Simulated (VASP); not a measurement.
Method: PBEsol GGA, VASP's PBE PAW potentials (set 64) (plane waves; VASP 6.6.1).

Input for VASP

**POSCAR**
```
Si
1
    5.3572812284     0.0000000000     0.0000000000
    0.0000000000     3.8152311200     0.0000000000
    0.0000000000     0.0000000000     3.8845989585
Si
4
Direct
  0.0000000000   0.0000000000   0.0000000000
  0.2500000000   0.0000000000   0.5000000000
  0.5000000000   0.5000000000   0.5000000000
  0.7500000000   0.5000000000   0.0000000000
```

### KPOINTS
```
Automatic mesh
0
Gamma
4 6 6
0 0 0
```

**INCAR**
```
SYSTEM = Si
PREC = Accurate; ENCUT = 500; LREAL = .FALSE.
LASPH = .TRUE.
EDIFF = 1E-6; NELM = 100; ALGO = Normal
ISMEAR = 0; SIGMA = 0.05
GGA = PS
IBRION = 2; NSW = 30; ISIF = 3
EDIFFG = -0.01
LWAVE = .FALSE.; LCHARG = .FALSE.
LATTICE_CONSTRAINTS = .FALSE. .FALSE. .TRUE.
```

POTCAR, in this order: Si (PBE.64 set). Program: vasp_std.

The run wrote:

File OSZICAR:
```
       N       E                     dE             d eps       ncg     rms          rms(c)
DAV:   1     0.297651114260E+02    0.29765E+02   -0.59320E+03  1152   0.103E+03
DAV:   2    -0.212793064964E+02   -0.51044E+02   -0.46756E+02  1580   0.143E+02
DAV:   3    -0.233804705193E+02   -0.21012E+01   -0.20661E+01  1444   0.278E+01
DAV:   4    -0.234160298408E+02   -0.35559E-01   -0.35496E-01  1432   0.441E+00
DAV:   5    -0.234167706539E+02   -0.74081E-03   -0.73996E-03  1408   0.564E-01    0.712E+00
DAV:   6    -0.230972349242E+02    0.31954E+00   -0.15414E-01  1284   0.219E+00    0.429E+00
DAV:   7    -0.229533452327E+02    0.14389E+00   -0.29493E-01  1320   0.308E+00    0.261E-01
DAV:   8    -0.229543260511E+02   -0.98082E-03   -0.16510E-02  1356   0.877E-01    0.965E-02
DAV:   9    -0.229544424157E+02   -0.11636E-03   -0.52177E-04  1396   0.160E-01    0.800E-02
DAV:  10    -0.229544875705E+02   -0.45155E-04   -0.96223E-05  1372   0.632E-02    0.217E-02
DAV:  11    -0.229544867444E+02    0.82608E-06   -0.17281E-06  1084   0.104E-02
   1 F= -.22954487E+02 E0= -.22954487E+02  d E =-.229545E+02
       N       E                     dE             d eps       ncg     rms          rms(c)
DAV:   1    -0.229568281223E+02   -0.23406E-02   -0.22643E-01  1312   0.302E+00    0.289E-01
DAV:   2    -0.229565762695E+02    0.25185E-03   -0.12859E-02  1332   0.824E-01    0.142E-01
DAV:   3    -0.229557104876E+02    0.86578E-03   -0.13451E-03  1320   0.260E-01    0.361E-02
DAV:   4    -0.229556942249E+02    0.16263E-04   -0.34795E-04  1364   0.113E-01    0.242E-02
DAV:   5    -0.229556933078E+02    0.91707E-06   -0.11819E-05  1340   0.260E-02    0.112E-02
DAV:   6    -0.229556938060E+02   -0.49815E-06   -0.13695E-06   784   0.795E-03
   2 F= -.22955694E+02 E0= -.22955694E+02  d E =-.120706E-02
       N       E                     dE             d eps       ncg     rms          rms(c)
DAV:   1    -0.229578134803E+02   -0.21202E-02   -0.42726E-02  1292   0.131E+00    0.125E-01
DAV:   2    -0.229577662437E+02    0.47237E-04   -0.24431E-03  1316   0.359E-01    0.636E-02
DAV:   3    -0.229575980973E+02    0.16815E-03   -0.25407E-04  1308   0.113E-01    0.160E-02
DAV:   4    -0.229575933050E+02    0.47923E-05   -0.67055E-05  1356   0.497E-02    0.988E-03
DAV:   5    -0.229575922427E+02    0.10623E-05   -0.23777E-06   984   0.117E-02    0.394E-03
DAV:   6    -0.229575918835E+02    0.35915E-06   -0.26442E-07   632   0.361E-03
   3 F= -.22957592E+02 E0= -.22957592E+02  d E =-.310514E-02
       N       E                     dE             d eps       ncg     rms          rms(c)
DAV:   1    -0.229576234389E+02   -0.31196E-04   -0.27439E-04  1240   0.106E-01    0.135E-02
DAV:   2    -0.229576168247E+02    0.66142E-05   -0.12234E-05  1372   0.236E-02    0.774E-03
DAV:   3    -0.229576139387E+02    0.28860E-05   -0.69032E-06  1288   0.160E-02    0.186E-03
DAV:   4    -0.229576138349E+02    0.10383E-06   -0.63012E-07   648   0.587E-03
   4 F= -.22957614E+02 E0= -.22957614E+02  d E =-.219514E-04
```

File OUTCAR:
```
------------------------ aborting loop because EDIFF is reached ----------------------------------------
  FORCE on cell =-STRESS in cart. coord.  units (eV):
  Direction    XX          YY          ZZ          XY          YZ          ZX
  --------------------------------------------------------------------------------------
  Total        1.0560816      1.0909386      0.0128193      0.0000000      0.0000000      0.0000000
  in kB       21.3855496     22.0914010      0.2595897      0.0000000      0.0000000      0.0000000
  external PRESSURE =      14.5788468 kB  Pullay stress =       0.0000000 kB
  volume of cell :       79.12
      direct lattice vectors                 reciprocal lattice vectors
     5.357281228  0.000000000  0.000000000     0.186661845  0.000000000  0.000000000
     0.000000000  3.815231120  0.000000000     0.000000000  0.262107319  0.000000000
     0.000000000  0.000000000  3.870992682     0.000000000  0.000000000  0.258331669
 POSITION                                       TOTAL-FORCE (eV/Angst)
 -----------------------------------------------------------------------------------
      0.00553      0.00000      0.00000         0.002109      0.000000      0.000000
      1.33379      0.00000      1.93550        -0.002109      0.000000     -0.000000
      2.68417      1.90762      1.93550         0.002109     -0.000000      0.000000
      4.01243      1.90762      3.87099        -0.002109     -0.000000     -0.000000
 -----------------------------------------------------------------------------------
    total drift:                               -0.000000     -0.000000      0.000000
  FREE ENERGIE OF THE ION-ELECTRON SYSTEM (eV)
  ---------------------------------------------------
  free  energy   TOTEN  =       -22.9576138349 eV

  energy  without entropy=      -22.9576138069  energy(sigma->0) =      -22.95761382

 reached required accuracy - stopping structural energy minimisation
```
(Selected blocks of OUTCAR.)

### CONTCAR
```
Si
   1.00000000000000
     5.3572812283999998    0.0000000000000000    0.0000000000000000
     0.0000000000000000    3.8152311200000000    0.0000000000000000
     0.0000000000000000    0.0000000000000000    3.8709926817870923
  Si
     4
Direct
     0.0010328335895317    0.0000000000000000    0.0000000000000000
     0.2489671664104683    0.0000000000000000    0.5000000000000000
     0.5010328335895318    0.5000000000000000    0.5000000000000000
     0.7489671664104682    0.5000000000000000    1.0000000000000000
```

The compound is Si in the diamond structure. This bulk cell, without a surface, stands for a (110) film held at an in-plane strain of -1 % and -1 %. The strains are counted from a reference cell that isn't quite cubic: the in-plane edges have a ratio of 1.404, where equal strains of a cubic crystal would keep √2. The coarse 4×6×6 mesh, which doesn't keep the cubic symmetry, is the likely cause. The distortion is comparable to the strain itself, so the stresses and the relaxed height are rough as values for strained cubic Si. Symmetry was kept, so distortions that lower it aren't found.
